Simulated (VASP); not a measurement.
Output of a VASP run:

**OUTCAR**
```
 ion  position               nearest neighbor table
   1  0.250  0.378  0.622-   6 2.65   7 2.69   7 2.69   3 3.62   3 3.62
   2  0.250  0.122  0.122-   5 2.65   8 2.69   8 2.69   4 3.62   4 3.62
   3  0.750  0.622  0.378-   8 2.65   5 2.69   5 2.69   1 3.62   1 3.62
   4  0.750  0.878  0.878-   7 2.65   6 2.69   6 2.69   2 3.62   2 3.62
   5  0.250  0.018  0.350-   2 2.65   3 2.69   3 2.69
   6  0.250  0.482  0.850-   1 2.65   4 2.69   4 2.69
   7  0.750  0.982  0.650-   4 2.65   1 2.69   1 2.69
   8  0.750  0.518  0.150-   3 2.65   2 2.69   2 2.69
  LATTYP: Found a simple orthorhombic cell.
 ALAT       =     4.0286271398
 B/A-ratio  =     1.0975456530
 C/A-ratio  =     2.8482916163
 Subroutine PRICEL returns:
 Original cell was already a primitive cell.
 Subroutine GETGRP returns: Found  8 space group operations
The static configuration has the point symmetry S_2 .
 The point group associated with its full space group is D_2h.
The dynamic configuration has the point symmetry S_2 .
 Subroutine INISYM returns: Found  8 space group operations
 Subroutine IBZKPT returns following result:
 Found    126 irreducible k-points:

 Following reciprocal coordinates:
            Coordinates               Weight
  0.000000  0.000000  0.000000      1.000000
  0.076923  0.000000  0.000000      2.000000
  0.153846  0.000000  0.000000      2.000000
  0.230769  0.000000  0.000000      2.000000
  0.307692  0.000000  0.000000      2.000000
  0.384615  0.000000  0.000000      2.000000
  0.461538  0.000000  0.000000      2.000000
  0.000000  0.090909  0.000000      2.000000
  0.076923  0.090909  0.000000      4.000000
  0.153846  0.090909  0.000000      4.000000
  0.230769  0.090909  0.000000      4.000000
  0.307692  0.090909  0.000000      4.000000
  0.384615  0.090909  0.000000      4.000000
  0.461538  0.090909  0.000000      4.000000
  0.000000  0.181818  0.000000      2.000000
  0.076923  0.181818  0.000000      4.000000
  0.153846  0.181818  0.000000      4.000000
  0.230769  0.181818  0.000000      4.000000
  0.307692  0.181818  0.000000      4.000000
  0.384615  0.181818  0.000000      4.000000
  0.461538  0.181818  0.000000      4.000000
  0.000000  0.272727  0.000000      2.000000
  0.076923  0.272727  0.000000      4.000000
  0.153846  0.272727  0.000000      4.000000
  0.230769  0.272727  0.000000      4.000000
  0.307692  0.272727  0.000000      4.000000
  0.384615  0.272727  0.000000      4.000000
  0.461538  0.272727  0.000000      4.000000
  0.000000  0.363636  0.000000      2.000000
  0.076923  0.363636  0.000000      4.000000
  0.153846  0.363636  0.000000      4.000000
  0.230769  0.363636  0.000000      4.000000
  0.307692  0.363636  0.000000      4.000000
  0.384615  0.363636  0.000000      4.000000
  0.461538  0.363636  0.000000      4.000000
  0.000000  0.454545  0.000000      2.000000
  0.076923  0.454545  0.000000      4.000000
  0.153846  0.454545  0.000000      4.000000
  0.230769  0.454545  0.000000      4.000000
  0.307692  0.454545  0.000000      4.000000
   k-points           NKPTS =    126   k-points in BZ     NKDIM =    126   number of bands    NBANDS=    144
   number of dos      NEDOS =   1001   number of ions     NIONS =      8
   total plane-waves  NPLWV =  67200
   dimension x,y,z NGX =    28 NGY =   30 NGZ =   80
   dimension x,y,z NGXF=    56 NGYF=   60 NGZF=  160
   ions per type =               4   4
   PREC   = accura    normal or accurate (medium, high low for compatibility)
   ISTART =      0    job   : 0-new  1-cont  2-samecut
   ICHARG =      2    charge: 1-file 2-atom 10-const
   ISPIN  =      1    spin polarized calculation?
   LNONCOLLINEAR =      F non collinear calculations
   LSORBIT =      F    spin-orbit coupling
   INIWAV =      1    electr: 0-lowe 1-rand  2-diag
   ENCUT  =  400.0 eV  29.40 Ry    5.42 a.u.   6.57  7.21 18.71*2*pi/ulx,y,z
   NELM   =    100;   NELMIN=  2; NELMDL= -5     # of ELM steps
...
```

### OSZICAR
```
       N       E                     dE             d eps       ncg     rms          rms(c)
DAV:   1     0.794618681525E+03    0.79462E+03   -0.20051E+04 45560   0.625E+02
DAV:   2     0.116769471605E+03   -0.67785E+03   -0.58983E+03 36320   0.240E+02
DAV:   3    -0.287979467191E+02   -0.14557E+03   -0.13978E+03 41296   0.800E+01
DAV:   4    -0.367211514093E+02   -0.79232E+01   -0.78843E+01 42792   0.198E+01
DAV:   5    -0.368727084583E+02   -0.15156E+00   -0.15151E+00 45096   0.291E+00    0.110E+01
DAV:   6    -0.354646617332E+02    0.14080E+01   -0.11540E-01 56360   0.284E+00    0.707E+00
DAV:   7    -0.354588106245E+02    0.58511E-02   -0.38579E-01 45616   0.991E-01    0.333E+00
DAV:   8    -0.354613638776E+02   -0.25533E-02   -0.25814E-02 47432   0.546E-01    0.598E-01
DAV:   9    -0.354595304759E+02    0.18334E-02   -0.33852E-03 46944   0.244E-01    0.197E-01
DAV:  10    -0.354599519997E+02   -0.42152E-03   -0.86488E-04 41752   0.750E-02    0.562E-02
DAV:  11    -0.354599742092E+02   -0.22210E-04   -0.13000E-04 43720   0.234E-02    0.599E-02
DAV:  12    -0.354599641579E+02    0.10051E-04   -0.19697E-05 45088   0.930E-03    0.103E-02
DAV:  13    -0.354599683747E+02   -0.42168E-05   -0.63676E-06 40264   0.469E-03    0.943E-03
DAV:  14    -0.354599681880E+02    0.18675E-06   -0.23743E-07 46448   0.996E-04    0.131E-03
DAV:  15    -0.354599681031E+02    0.84836E-07   -0.44575E-08 35408   0.456E-04
   1 F= -.35459968E+02 E0= -.35459968E+02  d E =-.479172E-19
 imaginary and real dielectric function
```

OUTCAR:
```
------------------------ aborting loop because EDIFF is reached ----------------------------------------
  FORCE on cell =-STRESS in cart. coord.  units (eV):
  Direction    XX          YY          ZZ          XY          YZ          ZX
  --------------------------------------------------------------------------------------
  Total        0.0644396      0.1126124     -0.0192900      0.0000000      0.0000000      0.0000000
  in kB        0.5051094      0.8827113     -0.1512048      0.0000000      0.0000000      0.0000000
  external PRESSURE =       0.4122053 kB  Pullay stress =       0.0000000 kB
  volume of cell :      204.40
      direct lattice vectors                 reciprocal lattice vectors
     4.028627140  0.000000000  0.000000000     0.248223518  0.000000000  0.000000000
     0.000000000  4.421602205  0.000000000     0.000000000  0.226162362  0.000000000
     0.000000000  0.000000000 11.474704908     0.000000000  0.000000000  0.087148211
  FREE ENERGIE OF THE ION-ELECTRON SYSTEM (eV)
  ---------------------------------------------------
  free  energy   TOTEN  =       -35.4599681031 eV

  energy  without entropy=      -35.4599681031  energy(sigma->0) =      -35.45996810

 plasma frequency squared (from intraband transitions) (eV^2)
  --------------------------------------------------------------------------------------
       0.000       0.000       0.000
       0.000       0.000       0.000
       0.000       0.000       0.000

 plasma frequency squared (from interband transitions, int dw w eps(2)(w)) (eV^2)
  --------------------------------------------------------------------------------------
     342.820       0.000       0.000       0.000       0.000       0.000
       0.000      -0.000     342.393       0.000       0.000       0.000
       0.000       0.000       0.000       0.000     342.978       0.000
```
(Selected blocks of OUTCAR.)

### POSCAR
```
SnS
1
    4.0286271398     0.0000000000     0.0000000000
   -0.0000000000     4.4216022049     0.0000000000
    0.0000000000     0.0000000000    11.4747049076
Sn S
4 4
Direct
  0.2500000000   0.3778224118   0.6221276689
  0.2500000000   0.1221775882   0.1221276689
  0.7500000000   0.6221775882   0.3778723311
  0.7500000000   0.8778224118   0.8778723311
  0.2500000000   0.0184402618   0.3496006896
  0.2500000000   0.4815597382   0.8496006896
  0.7500000000   0.9815597382   0.6503993104
  0.7500000000   0.5184402618   0.1503993104
```

### Question
Reconstruct the remaining input files.

### Answer
This is not unique; one that fits is the input of the run itself, PBE GGA, plane waves, VASP's PBE PAW potentials (set 64).

**INCAR**
```
SYSTEM = SnS
PREC = Accurate
ENCUT = 400
EDIFF = 1E-7
NELM = 100
ALGO = Normal
LREAL = .FALSE.
LASPH = .TRUE.
ISMEAR = 0
SIGMA = 0.01
GGA = PE
LMAXMIX = 4
LWAVE = .FALSE.
LCHARG = .FALSE.
LOPTICS = .TRUE.
NBANDS = 144
NEDOS = 1001
CSHIFT = 0.1
```

File KPOINTS:
```
Regular mesh
0
gamma
  13 11 5
```

POTCAR, in this order: Sn_d S (PBE.64 set). Program: vasp_std.

The compound is SnS in the sg62 structure. It was relaxed first, which changed the volume by +6 %.
